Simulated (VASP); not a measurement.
All values below come from PBE GGA, VASP's PBE PAW potentials (set 64) (plane waves; VASP).

VASP ran on this input.

**KPOINTS**
```
Automatic mesh
0
Gamma
6 6 1
0 0 0
```

INCAR:
```
# general
SYSTEM  = Re16
PREC    = Normal
ENCUT   = 400
LREAL   = F
LASPH   = T

# electronic loop
EDIFF   = 1E-5
NELM    = 100
NELMIN  = 4
ALGO    = Normal
LMAXMIX = 6

# smearing
ISMEAR  = 1
SIGMA   = 0.1

# functional
GGA     = PE

# ions
IBRION  = 2
NSW     = 50
ISIF    = 2
EDIFFG  = -0.03

# output
LWAVE   = T
LCHARG  = F

# other
LDIPOL  = T
IDIPOL  = 3
DIPOL   = 0.5 0.5 0.5
```

File POSCAR:
```
Re16
1
    5.5447392891     0.0000000000     0.0000000000
    2.7723696446     4.8018848518     0.0000000000
    0.0000000000     0.0000000000    20.8103891829
Re
16
Direct
 -0.1666670000   0.3333330000   0.3383280000
  0.3333330000   0.3333330000   0.3383280000
 -0.1666670000   0.8333330000   0.3383280000
  0.3333330000   0.8333330000   0.3383280000
  0.0000000000   0.0000000000   0.4461090000
  0.5000000000   0.0000000000   0.4461090000
  0.0000000000   0.5000000000   0.4461090000
  0.5000000000   0.5000000000   0.4461090000
 -0.1666670000   0.3333330000   0.5538910000
  0.3333330000   0.3333330000   0.5538910000
 -0.1666670000   0.8333330000   0.5538910000
  0.3333330000   0.8333330000   0.5538910000
  0.0000000000   0.0000000000   0.6616720000
  0.5000000000   0.0000000000   0.6616720000
  0.0000000000   0.5000000000   0.6616720000
  0.5000000000   0.5000000000   0.6616720000
```

POTCAR, in this order: Re (PBE.64 set). Program: vasp_std.

The resulting files:

File OSZICAR:
```
...
DAV:   8    -0.190307989992E+03    0.78360E-02   -0.11101E-01  1796   0.222E+00    0.534E+00
DAV:   9    -0.190310178291E+03   -0.21883E-02   -0.24509E-02  1844   0.110E+00    0.475E+00
DAV:  10    -0.190307284498E+03    0.28938E-02   -0.48247E-03  1724   0.630E-01    0.449E+00
DAV:  11    -0.190304979790E+03    0.23047E-02   -0.22571E-03  1724   0.466E-01    0.376E+00
DAV:  12    -0.190304464793E+03    0.51500E-03   -0.33444E-04  1385   0.141E-01    0.348E+00
DAV:  13    -0.190302049832E+03    0.24150E-02   -0.19548E-03  1844   0.501E-01    0.253E+00
DAV:  14    -0.190300833976E+03    0.12159E-02   -0.10228E-03  1836   0.353E-01    0.208E+00
DAV:  15    -0.190299976507E+03    0.85747E-03   -0.66245E-04  1732   0.311E-01    0.158E+00
DAV:  16    -0.190298890785E+03    0.10857E-02   -0.22899E-03  1852   0.581E-01    0.803E-01
DAV:  17    -0.190298702430E+03    0.18836E-03   -0.51214E-04  1692   0.253E-01    0.480E-01
DAV:  18    -0.190298636217E+03    0.66213E-04   -0.19289E-04  1044   0.124E-01    0.342E-01
DAV:  19    -0.190298635556E+03    0.66069E-06   -0.16122E-04  1396   0.504E-02    0.254E-01
DAV:  20    -0.190298630924E+03    0.46321E-05   -0.39459E-05   868   0.615E-02
   2 F= -.19029863E+03 E0= -.19029717E+03  d E =-.937480E+00
       N       E                     dE             d eps       ncg     rms          rms(c)
DAV:   1    -0.190298804454E+03   -0.16890E-03   -0.15822E-01  1416   0.178E+00    0.179E-01
DAV:   2    -0.190299472598E+03   -0.66814E-03   -0.77556E-03  1521   0.139E+00    0.327E-01
DAV:   3    -0.190299519651E+03   -0.47053E-04   -0.14800E-03  1732   0.365E-01    0.202E-01
DAV:   4    -0.190299586981E+03   -0.67329E-04   -0.26405E-03  1836   0.672E-01    0.114E-01
DAV:   5    -0.190299357536E+03    0.22944E-03   -0.10332E-03  1700   0.444E-01    0.116E-01
DAV:   6    -0.190299370425E+03   -0.12889E-04   -0.13572E-04  1121   0.103E-01    0.744E-02
DAV:   7    -0.190299375265E+03   -0.48400E-05   -0.16115E-05   731   0.523E-02
   3 F= -.19029938E+03 E0= -.19029792E+03  d E =-.938224E+00
       N       E                     dE             d eps       ncg     rms          rms(c)
DAV:   1    -0.190307539442E+03   -0.81690E-02   -0.43118E+00  1407   0.949E+00    0.969E-01
DAV:   2    -0.190322205720E+03   -0.14666E-01   -0.15063E-01  1413   0.708E+00    0.111E+00
DAV:   3    -0.190321566978E+03    0.63874E-03   -0.20554E-02  1600   0.224E+00    0.345E-01
DAV:   4    -0.190322036712E+03   -0.46973E-03   -0.63039E-03  1772   0.120E+00    0.455E-01
DAV:   5    -0.190321298659E+03    0.73805E-03   -0.87957E-03  1812   0.139E+00    0.119E-01
DAV:   6    -0.190321046412E+03    0.25225E-03   -0.17955E-03  1764   0.647E-01    0.796E-02
DAV:   7    -0.190321066650E+03   -0.20238E-04   -0.58307E-04  1644   0.186E-01    0.506E-02
DAV:   8    -0.190321030197E+03    0.36453E-04   -0.44372E-05   816   0.144E-01    0.324E-02
DAV:   9    -0.190321027703E+03    0.24943E-05   -0.40963E-05   883   0.463E-02
   4 F= -.19032103E+03 E0= -.19031981E+03  d E =-.216524E-01
       N       E                     dE             d eps       ncg     rms          rms(c)
DAV:   1    -0.190312363194E+03    0.86670E-02   -0.80972E+00  1407   0.130E+01    0.129E+00
DAV:   2    -0.190340685756E+03   -0.28323E-01   -0.29017E-01  1407   0.985E+00    0.167E+00
DAV:   3    -0.190338592432E+03    0.20933E-02   -0.39927E-02  1557   0.314E+00    0.550E-01
DAV:   4    -0.190339031069E+03   -0.43864E-03   -0.87236E-03  1732   0.132E+00    0.648E-01
DAV:   5    -0.190338747694E+03    0.28337E-03   -0.17165E-02  1804   0.186E+00    0.186E-01
DAV:   6    -0.190337830115E+03    0.91758E-03   -0.44658E-03  1772   0.108E+00    0.120E-01
DAV:   7    -0.190337841858E+03   -0.11743E-04   -0.13748E-03  1852   0.255E-01    0.758E-02
DAV:   8    -0.190337818798E+03    0.23060E-04   -0.10353E-04   964   0.127E-01    0.204E-02
DAV:   9    -0.190337811589E+03    0.72087E-05   -0.53823E-05   899   0.639E-02
   5 F= -.19033781E+03 E0= -.19033692E+03  d E =-.384363E-01
       N       E                     dE             d eps       ncg     rms          rms(c)
DAV:   1    -0.190218517895E+03    0.11930E+00   -0.32374E+01  1407   0.265E+01    0.255E+00
DAV:   2    -0.190336910922E+03   -0.11839E+00   -0.12105E+00  1415   0.198E+01    0.346E+00
DAV:   3    -0.190326562784E+03    0.10348E-01   -0.17017E-01  1570   0.650E+00    0.114E+00
DAV:   4    -0.190327126550E+03   -0.56377E-03   -0.33317E-02  1700   0.235E+00    0.132E+00
DAV:   5    -0.190326265194E+03    0.86136E-03   -0.63883E-02  1788   0.336E+00    0.365E-01
DAV:   6    -0.190323801843E+03    0.24634E-02   -0.18052E-02  1769   0.223E+00    0.255E-01
DAV:   7    -0.190323305475E+03    0.49637E-03   -0.31676E-03  1788   0.504E-01    0.127E-01
DAV:   8    -0.190323322492E+03   -0.17017E-04   -0.42735E-04  1588   0.164E-01    0.990E-02
DAV:   9    -0.190323310135E+03    0.12357E-04   -0.39819E-05   796   0.962E-02    0.564E-02
DAV:  10    -0.190323316468E+03   -0.63333E-05   -0.42727E-05   876   0.476E-02
   6 F= -.19032332E+03 E0= -.19032257E+03  d E =-.239412E-01
       N       E                     dE             d eps       ncg     rms          rms(c)
DAV:   1    -0.190287431414E+03    0.35879E-01   -0.17557E+01  1407   0.190E+01    0.189E+00
DAV:   2    -0.190347491310E+03   -0.60060E-01   -0.63280E-01  1407   0.147E+01    0.261E+00
DAV:   3    -0.190342352368E+03    0.51389E-02   -0.80463E-02  1570   0.467E+00    0.949E-01
DAV:   4    -0.190343415731E+03   -0.10634E-02   -0.18168E-02  1716   0.189E+00    0.102E+00
DAV:   5    -0.190343553960E+03   -0.13823E-03   -0.46962E-02  1820   0.304E+00    0.314E-01
DAV:   6    -0.190340262216E+03    0.32917E-02   -0.14090E-02  1774   0.176E+00    0.197E-01
DAV:   7    -0.190340487703E+03   -0.22549E-03   -0.51381E-03  1876   0.519E-01    0.161E-01
DAV:   8    -0.190340410359E+03    0.77344E-04   -0.56173E-04  1612   0.279E-01    0.513E-02
DAV:   9    -0.190340371498E+03    0.38860E-04   -0.38739E-05   764   0.143E-01    0.179E-02
DAV:  10    -0.190340380032E+03   -0.85337E-05   -0.12725E-04  1289   0.525E-02    0.114E-02
DAV:  11    -0.190340381347E+03   -0.13145E-05   -0.80891E-06   643   0.603E-02
   7 F= -.19034038E+03 E0= -.19033961E+03  d E =-.410061E-01
       N       E                     dE             d eps       ncg     rms          rms(c)
DAV:   1    -0.190335538713E+03    0.48413E-02   -0.13853E+00  1410   0.529E+00    0.459E-01
DAV:   2    -0.190340580679E+03   -0.50420E-02   -0.61041E-02  1421   0.409E+00    0.826E-01
DAV:   3    -0.190340498341E+03    0.82338E-04   -0.10960E-02  1633   0.124E+00    0.375E-01
DAV:   4    -0.190340369611E+03    0.12873E-03   -0.23821E-03  1809   0.426E-01    0.222E-01
DAV:   5    -0.190340602911E+03   -0.23330E-03   -0.14996E-03  1820   0.571E-01    0.234E-01
DAV:   6    -0.190340354520E+03    0.24839E-03   -0.20548E-03  1804   0.634E-01    0.824E-02
DAV:   7    -0.190340330835E+03    0.23685E-04   -0.27075E-04  1265   0.175E-01    0.976E-02
DAV:   8    -0.190340325455E+03    0.53800E-05   -0.45962E-05   915   0.721E-02
   8 F= -.19034033E+03 E0= -.19034018E+03  d E =0.558920E-04
       N       E                     dE             d eps       ncg     rms          rms(c)
DAV:   1    -0.190340348983E+03   -0.18149E-04   -0.36411E-01  1410   0.272E+00    0.245E-01
DAV:   2    -0.190341634649E+03   -0.12857E-02   -0.15772E-02  1432   0.204E+00    0.352E-01
DAV:   3    -0.190341653634E+03   -0.18984E-04   -0.27153E-03  1665   0.636E-01    0.138E-01
DAV:   4    -0.190341701813E+03   -0.48180E-04   -0.69640E-04  1476   0.263E-01    0.157E-01
DAV:   5    -0.190341726514E+03   -0.24701E-04   -0.10233E-03  1718   0.471E-01    0.533E-02
DAV:   6    -0.190341636959E+03    0.89555E-04   -0.29830E-04  1305   0.307E-01    0.367E-02
DAV:   7    -0.190341646917E+03   -0.99585E-05   -0.14588E-04  1107   0.102E-01    0.526E-02
DAV:   8    -0.190341641421E+03    0.54967E-05   -0.97386E-06   618   0.994E-02
   9 F= -.19034164E+03 E0= -.19034118E+03  d E =-.126007E-02
```

OUTCAR:
```
------------------------ aborting loop because EDIFF is reached ----------------------------------------
  FORCE on cell =-STRESS in cart. coord.  units (eV):
  Direction    XX          YY          ZZ          XY          YZ          ZX
  --------------------------------------------------------------------------------------
  Total       -9.7527404     -9.7527395     -0.2509079     -0.0000000     -0.0000000      0.0000000
  in kB      -28.2009782    -28.2009755     -0.7255242     -0.0000000     -0.0000000      0.0000000
  external PRESSURE =     -19.0424927 kB  Pullay stress =       0.0000000 kB
  volume of cell :      554.08
      direct lattice vectors                 reciprocal lattice vectors
     5.544739289  0.000000000  0.000000000     0.180351131 -0.104125779  0.000000000
     2.772369645  4.801884852  0.000000000     0.000000000  0.208251558  0.000000000
     0.000000000  0.000000000 20.810389183     0.000000000  0.000000000  0.048052922
 POSITION                                       TOTAL-FORCE (eV/Angst)
 -----------------------------------------------------------------------------------
      5.54474      1.60063      7.13628        -0.000000      0.000000      0.001077
      2.77237      1.60063      7.13628        -0.000000     -0.000000      0.001077
      6.93092      4.00157      7.13628        -0.000000      0.000000      0.001077
      4.15855      4.00157      7.13628        -0.000000     -0.000000      0.001077
      0.00000      0.00000      9.23185        -0.000000      0.000000      0.002967
      2.77237      0.00000      9.23185        -0.000000      0.000000      0.002967
      1.38618      2.40094      9.23185        -0.000000      0.000000      0.002967
      4.15855      2.40094      9.23185        -0.000000      0.000000      0.002967
      5.54474      1.60063     11.57854         0.000000     -0.000000     -0.002967
      2.77237      1.60063     11.57854         0.000000     -0.000000     -0.002967
      6.93092      4.00157     11.57854         0.000000     -0.000000     -0.002967
      4.15855      4.00157     11.57854         0.000000     -0.000000     -0.002967
      0.00000      0.00000     13.67411         0.000000     -0.000000     -0.001077
      2.77237      0.00000     13.67411         0.000000      0.000000     -0.001077
      1.38618      2.40094     13.67411         0.000000     -0.000000     -0.001077
      4.15855      2.40094     13.67411         0.000000     -0.000000     -0.001077
 -----------------------------------------------------------------------------------
    total drift:                                0.000661      0.000382     -0.000136
  FREE ENERGIE OF THE ION-ELECTRON SYSTEM (eV)
  ---------------------------------------------------
  free  energy   TOTEN  =      -190.3416414206 eV

  energy  without entropy=     -190.3402635155  energy(sigma->0) =     -190.34118212

 reached required accuracy - stopping structural energy minimisation
```
(Selected blocks of OUTCAR.)

CONTCAR:
```
Re16
   1.00000000000000
     5.5447392890999998    0.0000000000000000    0.0000000000000000
     2.7723696445999999    4.8018848517999997    0.0000000000000000
     0.0000000000000000    0.0000000000000000   20.8103891828999998
  Re
    16
Direct
     0.8333330000000032    0.3333330000000032    0.3429191032424916
     0.3333330000000032    0.3333330000000032    0.3429191032424916
     0.8333330000000032    0.8333330000000032    0.3429191032424916
     0.3333330000000032    0.8333330000000032    0.3429191032424916
     0.0000000000000000    0.0000000000000000    0.4436171459007364
     0.5000000000000000    0.0000000000000000    0.4436171459007364
     0.0000000000000000    0.5000000000000000    0.4436171459007364
     0.5000000000000000    0.5000000000000000    0.4436171459007364
     0.8333330000000032    0.3333330000000032    0.5563828540992636
     0.3333330000000032    0.3333330000000032    0.5563828540992636
     0.8333330000000032    0.8333330000000032    0.5563828540992636
     0.3333330000000032    0.8333330000000032    0.5563828540992636
     0.0000000000000000    0.0000000000000000    0.6570808967575086
     0.5000000000000000    0.0000000000000000    0.6570808967575086
     0.0000000000000000    0.5000000000000000    0.6570808967575086
     0.5000000000000000    0.5000000000000000    0.6570808967575086
```

The cell is a thin slab with vacuum, built from Re (hcp): (001) face.
